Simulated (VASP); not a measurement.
VASP runs on FePt (L1_0) share one base input (PBE GGA, plane waves, VASP's PBE PAW potentials (set 64)) and change the settings named in each case.

File KPOINTS:
```
kpoints
0
G
12 12 9
```

**INCAR**
```
! general
SYSTEM   =  FePt
PREC     =  Accurate
ENCUT    =  400
LREAL    =  .FALSE.
LASPH    =  .TRUE.

! electronic loop
EDIFF    =  1E-6
NELM     =  100
ALGO     =  Normal
LMAXMIX  =  6

! smearing
ISMEAR   =  1
SIGMA    =  0.1

! functional
GGA      =  PE

! spin
ISPIN    =  2
MAGMOM   =  3.0 0.0

! ions
ISIF     =  2

! output
LWAVE    =  .FALSE.
LCHARG   =  .FALSE.
LORBIT   =  10
```

POSCAR:
```
FePt
1
    2.7200000000     0.0000000000     0.0000000000
    0.0000000000     2.7200000000     0.0000000000
    0.0000000000     0.0000000000     3.7100000000
Fe Pt
1 1
Direct
  0.0000000000   0.0000000000   0.0000000000
  0.5000000000   0.5000000000   0.5000000000
```

POTCAR, in this order: Fe Pt (PBE.64 set). Program: vasp_std.

```json
[
 {"change": "base run", "E(σ→0) (eV/atom)": "-7.3970", "pressure (GPa)": "4.04", "moment (μB)": "3.27", "−TS (eV)": "-0.0010"},
 {"change": "ISPIN = 1, the spin start removed", "E(σ→0) (eV/atom)": "-7.0348", "pressure (GPa)": "-12.76", "moment (μB)": "-", "−TS (eV)": "0.0010"},
 {"change": "MAGMOM = 0 0", "E(σ→0) (eV/atom)": "-7.0348", "pressure (GPa)": "-12.78", "moment (μB)": "0.00", "−TS (eV)": "0.0010"},
 {"change": "MAGMOM = 0.6 0.0", "E(σ→0) (eV/atom)": "-7.0348", "pressure (GPa)": "-12.79", "moment (μB)": "0.00", "−TS (eV)": "0.0010"},
 {"change": "MAGMOM = 5.0 0.0", "E(σ→0) (eV/atom)": "-7.3970", "pressure (GPa)": "4.03", "moment (μB)": "3.27", "−TS (eV)": "-0.0010"},
 {"change": "NUPDOWN = 0", "E(σ→0) (eV/atom)": "-7.0348", "pressure (GPa)": "-12.80", "moment (μB)": "0.00", "−TS (eV)": "0.0010"},
 {"change": "NUPDOWN = 1", "E(σ→0) (eV/atom)": "-7.0812", "pressure (GPa)": "-10.20", "moment (μB)": "1.00", "−TS (eV)": "0.0002"},
 {"change": "NUPDOWN = 2", "E(σ→0) (eV/atom)": "-7.2209", "pressure (GPa)": "-4.69", "moment (μB)": "2.00", "−TS (eV)": "0.0001"},
 {"change": "NUPDOWN = 3", "E(σ→0) (eV/atom)": "?", "pressure (GPa)": "?", "moment (μB)": "3.00", "−TS (eV)": "0.0008"}
]
```

What belongs in the gaps?

- NUPDOWN = 3, E(σ→0) (eV/atom): -7.3835
- NUPDOWN = 3, pressure (GPa): 1.81

Unless said otherwise, spin-orbit coupling is left out, though it shifts the bands of the heavy elements here.

Left out are runs that ran out of time, are held back, or changed the cell or the kind of run, fixed moments of cells without a moment, rows past the twelfth, gaps on odd meshes, pressures of charged cells and columns that move by less than the noise.

The compound is FePt in the L1_0 structure. The cell was not relaxed at this level. With Methfessel–Paxton smearing (ISMEAR = 1), −TS is a smearing term that can take either sign, not a physical entropy.
